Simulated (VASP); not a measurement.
# LuP (Fm-3m) in VASP: single point with PBEsol

Aim: the single point of LuP with PBEsol.

All numbers are computed with VASP 6.6.1; they aren't measurements. Logs are shortened: lines on timing, memory, paths and dates and some standing lists are left out, and cuts for length are marked.

## 1. The cell of the first run

Symmetry: Fm-3m, No. 225, cubic system. Conventional cell: a = 5.448 Å, b = 5.448 Å, c = 5.448 Å, α = 90.00°, β = 90.00°, γ = 90.00°. Lu (site symmetry m-3m) has 6 P at 2.72 Å within 3.6 Å. P (site symmetry m-3m) has 6 Lu at 2.72 Å within 3.6 Å.

## 2. Single point, PBEsol

Input file POSCAR:

```
LuP
1.0
    0.0000000000      2.7242471407      2.7242471407
    2.7242471407      0.0000000000      2.7242471407
    2.7242471407      2.7242471407      0.0000000000
Lu P
1 1
Direct
    0.5000000000      0.5000000000      0.5000000000
    0.0000000000      0.0000000000      0.0000000000
```

Input file INCAR.step1:

```
SYSTEM = LuP
PREC = Accurate
ENCUT = 520
EDIFF = 1E-6
ISMEAR = 0
SIGMA = 0.05
LREAL = .False.
LASPH = .True.
NELM = 80
ALGO = Normal
ISIF = 2
LWAVE = .False.
LCHARG = .True.
GGA = PS
NBANDS = 22
```

Input file KPOINTS.step1:

```
Automatic mesh
0
Gamma
  10 10 10
  0 0 0
```

Input file INCAR.step2:

```
SYSTEM = LuP
PREC = Accurate
ENCUT = 520
EDIFF = 1E-6
ISMEAR = -5
SIGMA = 0.05
LREAL = .False.
LASPH = .True.
NELM = 80
ALGO = Normal
ISIF = 2
LWAVE = .False.
LCHARG = .False.
GGA = PS
LORBIT = 11
NBANDS = 22
NEDOS = 2001
ICHARG = 11
```

Input file KPOINTS.step2:

```
Automatic mesh
0
Gamma
  15 15 15
  0 0 0
```

Potentials or basis: VASP PAW PBE potentials, release 64 (Lu, P).

Command:

```console
> cat potpaw_PBE.64/Lu/POTCAR potpaw_PBE.64/P/POTCAR > POTCAR
> cp INCAR.step1 INCAR
> cp KPOINTS.step1 KPOINTS
> mpirun -np 1 vasp_std > vasp.out
> cp INCAR.step2 INCAR
> cp KPOINTS.step2 KPOINTS
> mpirun -np 1 vasp_std > vasp.out
```

OUTCAR:

```text
SYSTEM = LuP
   PREC = Accurate
   ENCUT = 520
   EDIFF = 1E-6
   ISMEAR = -5
   LREAL = .False.
   LASPH = .True.
   NELM = 80
   ISIF = 2
   GGA = PS
   LORBIT = 11
   ICHARG = 11

 ion  position               nearest neighbor table
   1  0.500  0.500  0.500-   2 2.72   2 2.72   2 2.72   2 2.72   2 2.72   2 2.72
   2  0.000  0.000  0.000-   1 2.72   1 2.72   1 2.72   1 2.72   1 2.72   1 2.72

  LATTYP: Found a face centered cubic cell.
 ALAT       =     5.4484942814

  Lattice vectors:

 A1 = (   0.0000000000,   2.7242471407,   2.7242471407)
 A2 = (   2.7242471407,   0.0000000000,   2.7242471407)
 A3 = (   2.7242471407,   2.7242471407,   0.0000000000)

Analysis of symmetry for initial positions (statically):
=====================================================================
 Subroutine PRICEL returns:
 Original cell was already a primitive cell.

 Routine SETGRP: Setting up the symmetry group for a
 face centered cubic supercell.

 Subroutine GETGRP returns: Found 48 space group operations
 (whereof 48 operations were pure point group operations)
 out of a pool of 48 trial point group operations.

The static configuration has the point symmetry O_h .

Analysis of symmetry for dynamics (positions and initial velocities):
=====================================================================
 Subroutine PRICEL returns:
 Original cell was already a primitive cell.

 Routine SETGRP: Setting up the symmetry group for a
 face centered cubic supercell.

 Subroutine GETGRP returns: Found 48 space group operations
 (whereof 48 operations were pure point group operations)
 out of a pool of 48 trial point group operations.

The dynamic configuration has the point symmetry O_h .

 Subroutine INISYM returns: Found 48 space group operations
 (whereof 48 operations are pure point group operations),
 and found     1 'primitive' translations

----------------------------------------------------------------------------------------

                                     Primitive cell

  volume of cell :      40.4361

  direct lattice vectors                    reciprocal lattice vectors
     0.000000000  2.724247141  2.724247141    -0.183536946  0.183536946  0.183536946
     2.724247141  0.000000000  2.724247141     0.183536946 -0.183536946  0.183536946
     2.724247141  2.724247141  0.000000000     0.183536946  0.183536946 -0.183536946

  length of vectors
     3.852667254  3.852667254  3.852667254     0.317895315  0.317895315  0.317895315

  position of ions in fractional coordinates (direct lattice)
     0.500000000  0.500000000  0.500000000
     0.000000000  0.000000000  0.000000000

  ion indices of the primitive-cell ions
   primitive index   ion index
                 1           1
                 2           2

----------------------------------------------------------------------------------------

 KPOINTS: Automatic mesh

Automatic generation of k-mesh.
 Grid dimensions read from file:
 generate k-points for:   15   15   15

 Generating k-lattice:

  Cartesian coordinates                     Fractional coordinates (reciprocal lattice)
    -0.012235796  0.012235796  0.012235796     0.066666667  0.000000000  0.000000000
     0.012235796 -0.012235796  0.012235796     0.000000000  0.066666667  0.000000000
     0.012235796  0.012235796 -0.012235796     0.000000000  0.000000000  0.066666667

  Length of vectors
     0.021193021  0.021193021  0.021193021

  Shift w.r.t. Gamma in fractional coordinates (k-lattice)
     0.000000000  0.000000000  0.000000000

 TETIRR: Found    484 inequivalent tetrahedra from    20250

 Subroutine IBZKPT returns following result:
 ===========================================

 Found    120 irreducible k-points:

 Following reciprocal coordinates:
            Coordinates               Weight
  0.000000  0.000000  0.000000      1.000000
  0.066667  0.000000  0.000000      8.000000
  0.133333  0.000000  0.000000      8.000000
  0.200000  0.000000  0.000000      8.000000
  0.266667  0.000000  0.000000      8.000000
  0.333333  0.000000  0.000000      8.000000
[... 16 lines left out ...]
  0.133333  0.133333  0.000000      6.000000
  0.200000  0.133333  0.000000     24.000000
 [... further k-points ...]
   k-points           NKPTS =    120   k-points in BZ     NKDIM =    120   number of bands    NBANDS=     22
   number of dos      NEDOS =   2001   number of ions     NIONS =      2
   total plane-waves  NPLWV =  27000
   dimension x,y,z NGX =    30 NGY =   30 NGZ =   30
   dimension x,y,z NGXF=    60 NGYF=   60 NGZF=   60
   ions per type =               1   1
   NGX,Y,Z   is equivalent  to a cutoff of  12.95, 12.95, 12.95 a.u.
   NGXF,Y,Z  is equivalent  to a cutoff of  25.89, 25.89, 25.89 a.u.
 SYSTEM =  LuP
   PREC   = accura    normal or accurate (medium, high low for compatibility)
   ISTART =      0    job   : 0-new  1-cont  2-samecut
   ICHARG =     11    charge: 1-file 2-atom 10-const
   ISPIN  =      1    spin polarized calculation?
   LNONCOLLINEAR =      F non collinear calculations
   LSORBIT =      F    spin-orbit coupling
   LASPH  =      T    aspherical Exc in radial PAW
   ENCUT  =  520.0 eV  38.22 Ry    6.18 a.u.   7.16  7.16  7.16*2*pi/ulx,y,z
   NELM   =     80;   NELMIN=  2; NELMDL=  0     # of ELM steps
   EDIFF  = 0.1E-05   stopping-criterion for ELM
   LREAL  =      F    real-space projection
   EDIFFG = 0.1E-04   stopping-criterion for IOM
   NSW    =      0    number of steps for IOM
   IBRION =     -1    ionic relax: 0-MD 1-quasi-New 2-CG
   NFREE  =      0    steps in history (QN), initial steepest desc. (CG)
   ISIF   =      2    stress and relaxation
   ISYM   =      2    0-nonsym 1-usesym 2-fastsym
   POTIM  = 0.5000    time-step for ionic-motion
   TEBEG  =    0.0;   TEEND  =   0.0 temperature during run
   PSTRESS=    0.0 pullay stress
   NELECT =      30.0000    total number of electrons
   NUPDOWN=      -1.0000    fix difference up-down
   EMIN   =  10.00;   EMAX   =-10.00  energy-range for DOS
   EFERMI =   0.00;   METHOD = LEGACY
   ISMEAR =    -5;   SIGMA  =   0.05  broadening in eV -4-tet -1-fermi 0-gaus
   EFERMI_NEDOS =   21; number of points for ismear=-14 and -15
   IALGO  =     38    algorithm
   IMIX   =      4    mixing-type and parameters
     AMIX     =   0.40;   BMIX     =  1.00
     AMIX_MAG =   1.60;   BMIX_MAG =  1.00
  volume/ion in A,a.u.               =      20.22       136.44
  Fermi-wavevector in a.u.,A,eV,Ry     =   1.482036  2.800642 29.884253  2.196431
  Thomas-Fermi vector in A             =   2.595872
   LORBIT       =     11    0 simple, 1 ext, 2 COOP (PROOUT), +10 PAW based schemes
   GGA     = PS    functional components
   LHFCALC =     F    Hartree Fock is set to
   AEXX    =    0.0000 exact exchange contribution
   IVDW    =     0    specifies the selected vdW correction
   LEPSILON=     F    determine dielectric tensor
   LRPA    =     F    only Hartree local field effects (RPA)
 non-spin polarized calculation
 Fermi weights with tetrahedron method with Bloechl corrections
  energy-cutoff  :      520.00
  volume of cell :       40.44
 maximum number of plane-waves:      1113
 NGX is ok and might be reduce to    30

 number of electron      30.0000007 magnetization

 Free energy of the ion-electron system (eV)
  ---------------------------------------------------
  ext. energy  EPLUGINS =         0.00000000
  ---------------------------------------------------
  free energy    TOTEN  =       -13.90938402 eV

  energy without entropy =      -13.90938402  energy(sigma->0) =      -13.90938402

 E-fermi :   4.2779     XC(G=0): -11.2981

 val. band max:        4.3864143893   @ k =   0.0667   0.0000   0.0000
 cond. band min:       4.2857315441   @ k =   0.4000   0.3333   0.0000
 fundamental gap:     -0.1006828451
 Fermi energy:         4.2778502343

 k-point     1 :       0.0000    0.0000    0.0000
  band No.  band energies     occupation
      1     -51.2367      2.00000
      2     -21.8662      2.00000
      3     -21.8662      2.00000
      4     -21.8662      2.00000
      5      -6.9589      2.00000
      6      -0.1176      2.00000
[... 14 lines left out ...]
     21       8.9586      0.00000
     22      13.0796      0.00000

 k-point     2 :       0.0667    0.0000    0.0000
  band No.  band energies     occupation
      1     -51.2364      2.00000
      2     -21.8761      2.00000
      3     -21.8672      2.00000
      4     -21.8672      2.00000
      5      -6.8911      2.00000
      6      -0.1208      2.00000
[... 14 lines left out ...]
     21       9.2842      0.00000
     22      13.3025      0.00000

 k-point     3 :       0.1333    0.0000    0.0000
  band No.  band energies     occupation
      1     -51.2355      2.00000
      2     -21.9039      2.00000
      3     -21.8701      2.00000
      4     -21.8701      2.00000
      5      -6.6924      2.00000
      6      -0.1306      2.00000
[... 14 lines left out ...]
     21      10.0918      0.00000
     22      13.9094      0.00000
[... 476 lines left out ...]
 k-point    23 :       0.1333    0.1333    0.0000
  band No.  band energies     occupation
      1     -51.2351      2.00000
      2     -21.9015      2.00000
      3     -21.8786      2.00000
      4     -21.8786      2.00000
      5      -6.6189      2.00000
      6      -0.1225      2.00000
[... 14 lines left out ...]
     21      10.9097      0.00000
     22      14.1760      0.00000

 k-point    24 :       0.2000    0.1333    0.0000
  band No.  band energies     occupation
      1     -51.2342      2.00000
      2     -21.9275      2.00000
      3     -21.8847      2.00000
      4     -21.8826      2.00000
      5      -6.4059      2.00000
      6      -0.1301      2.00000
[... 14 lines left out ...]
     21      11.8446      0.00000
     22      14.7736      0.00000

 [... further k-points ...]

------------------------ aborting loop because EDIFF is reached ----------------------------------------

  FORCE on cell =-STRESS in cart. coord.  units (eV):
  Direction    XX          YY          ZZ          XY          YZ          ZX
  --------------------------------------------------------------------------------------
  -------------------------------------------------------------------------------------
  Total        0.0369097      0.0369097      0.0369097      0.0000000      0.0000000      0.0000000
  in kB        1.4624532      1.4624532      1.4624532      0.0000000      0.0000000      0.0000000
  external PRESSURE =       1.4624532 kB  Pullay stress =       0.0000000 kB

 VOLUME and BASIS-vectors are now :
 -----------------------------------------------------------------------------
  energy-cutoff  :      520.00
  volume of cell :       40.44
      direct lattice vectors                 reciprocal lattice vectors
     0.000000000  2.724247141  2.724247141    -0.183536946  0.183536946  0.183536946
     2.724247141  0.000000000  2.724247141     0.183536946 -0.183536946  0.183536946
     2.724247141  2.724247141  0.000000000     0.183536946  0.183536946 -0.183536946

 POSITION                                       TOTAL-FORCE (eV/Angst)
 -----------------------------------------------------------------------------------
      2.72425      2.72425      2.72425         0.000000     -0.000000     -0.000000
      0.00000      0.00000      0.00000        -0.000000      0.000000      0.000000
 -----------------------------------------------------------------------------------
    total drift:                                0.000000     -0.000000      0.000000

  FREE ENERGIE OF THE ION-ELECTRON SYSTEM (eV)
  ---------------------------------------------------
  free  energy   TOTEN  =       -13.9093840159 eV

  energy  without entropy=      -13.9093840159  energy(sigma->0) =      -13.90938402

 total charge

# of ion       s       p       d       f       tot
--------------------------------------------------
    1        2.229   6.102   0.934  13.996  23.262
    2        1.020   1.572   0.000   0.000   2.592
--------------------------------------------------
tot          3.250   7.674   0.934  13.996  25.855
```

It took 2.1 min on 1 thread of Intel Xeon Platinum 8259CL at 2.50GHz (Skylake/Cascade Lake), shared host; peak memory 0.25 GiB.

What came out:

```
Valence electrons inside the program's atomic spheres : Lu 23.26; P 2.59
```

Levels at points of the mesh, in eV from the Fermi level:
| k point | band 13 | band 14 | band 15 | band 16 | band 17 | band 18 |
| --- | --- | --- | --- | --- | --- | --- |
| (0.00, 0.00, 0.00) | 0.70 | 0.70 | 0.70 | 1.54 | 1.54 | 1.54 |

Caveat: the PAW data sets were made with another functional, which shifts forces and pressure a little; spin-orbit coupling is left out, which moves the levels of the heavy elements.
